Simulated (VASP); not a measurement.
## MgSe (space group F-43m): computed properties

Computed with PBEsol GGA, VASP's PBE PAW potentials (set 64) (plane waves; VASP 6.6.1).

```json
{
 "space_group": "F-43m (216)",
 "cell": "a = b = c = 5.938 Å, α = β = γ = 90.00°",
 "volume_per_atom": "26.17 Å³/atom",
 "band gap (over mesh and band path)": "2.52 eV",
 "smallest direct gap (over mesh and band path)": "2.52 eV",
 "hill_bulk_modulus": "478 kbar",
 "hill_shear_modulus": "15.1 GPa",
 "Poisson's ratio": "0.357",
 "band_edge_character_without_spin_orbit_coupling": "direct, Γ to Γ",
 "band_gap_with_spin_orbit_coupling": "2.39 eV",
 "density": "3.28 g/cm³",
 "C11": "59.0 GPa",
 "C12": "42.3 GPa",
 "C44": "22.4 GPa"
}
```

```yaml
crystal:
  lattice:
    - [0.00000, 2.96893, 2.96893]
    - [2.96893, 0.00000, 2.96893]
    - [2.96893, 2.96893, 0.00000]
  atoms:
    - { symbol: Mg, position: [0.00000, 0.00000, 0.00000] }
    - { symbol: Se, position: [0.25000, 0.25000, 0.25000] }
```

The structure comes from a computed database's MgSe entry (F-43m); how it stands against other phases isn't given here. The cell was not relaxed at this level.
